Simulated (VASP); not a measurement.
VASP runs on Lu (atoms displaced from the space group 194 structure) share one base input (PBE GGA, plane waves, VASP's PBE PAW potentials (set 64)) and change the settings named in each case.

KPOINTS:
```
Automatic mesh
0
Gamma
5 5 2
0 0 0
```

### INCAR
```
ALGO=Normal
EDIFF=1E-6
ENCUT=300
GGA=PE
ISIF=2
ISMEAR=0
LASPH=T
LCHARG=F
LMAXMIX=6
LREAL=F
LWAVE=F
NELM=100
PREC=Accurate
SIGMA=0.1
SYSTEM=Lu
```

File POSCAR:
```
Lu
1
    3.4926390000     0.0000000000     0.0000000000
   -1.7463200000     3.0247140000     0.0000000000
    0.0000000000     0.0000000000    11.2375900000
Lu
4
Direct
 -0.0244230000  -0.0158060000  -0.0004190000
 -0.0085410000  -0.0025410000   0.5064470000
  0.3561310000   0.6721410000   0.2470510000
  0.6768340000   0.3462050000   0.7469200000
```

POTCAR, in this order: Lu_3 (PBE.64 set), which keeps the 4f shell frozen in the core. Program: vasp_std.

| change | E(σ→0) (eV/atom) | pressure (GPa) | largest force (eV/Å) | −TS (eV) |
|---|---|---|---|---|
| base run | -4.4108 | -0.38 | 0.382 | -0.0337 |
| GGA = PS | -4.8138 | -2.81 | 0.349 | -0.0338 |
| GGA_COMPAT = .FALSE., LNONCOLLINEAR = .TRUE., LSORBIT = .TRUE., MAGMOM = 0.0 0.0 0.0 0.0 0.0 0.0 0.0 0.0 0.0 0.0 0.0 0.0, program vasp_ncl | -4.7540 | [?] | [?] | [?] |
| KPOINTS 4×4×2 Γ-centred mesh | -4.4296 | [?] | [?] | [?] |

### Question
Complete the blanks.

### Answer

- KPOINTS 4×4×2 Γ-centred mesh, pressure (GPa): -0.37
- KPOINTS 4×4×2 Γ-centred mesh, largest force (eV/Å): 0.371
- KPOINTS 4×4×2 Γ-centred mesh, −TS (eV): -0.0368
- GGA_COMPAT = .FALSE., LNONCOLLINEAR = .TRUE., LSORBIT = .TRUE., MAGMOM = 0.0 0.0 0.0 0.0 0.0 0.0 0.0 0.0 0.0 0.0 0.0 0.0, program vasp_ncl, pressure (GPa): -0.62
- GGA_COMPAT = .FALSE., LNONCOLLINEAR = .TRUE., LSORBIT = .TRUE., MAGMOM = 0.0 0.0 0.0 0.0 0.0 0.0 0.0 0.0 0.0 0.0 0.0 0.0, program vasp_ncl, largest force (eV/Å): 0.372
- GGA_COMPAT = .FALSE., LNONCOLLINEAR = .TRUE., LSORBIT = .TRUE., MAGMOM = 0.0 0.0 0.0 0.0 0.0 0.0 0.0 0.0 0.0 0.0 0.0 0.0, program vasp_ncl, −TS (eV): -0.0342

Energies of different potentials or functionals have different zeros.  At 300 eV the pressure can carry a Pulay error. Both k-meshes are coarse for a metal: the change of mesh moves the largest force about as much as spin–orbit coupling does, so such small shifts are not converged.

Left out are runs that ran out of time, are held back, or changed the cell or the kind of run, fixed moments of cells without a moment, rows past the twelfth, gaps on odd meshes, pressures of charged cells and columns that move by less than the noise.

The structure was generated: Lu was put into an ordered model structure, which need not be its known phase. The cell was not relaxed at this level, its atoms were moved at random.
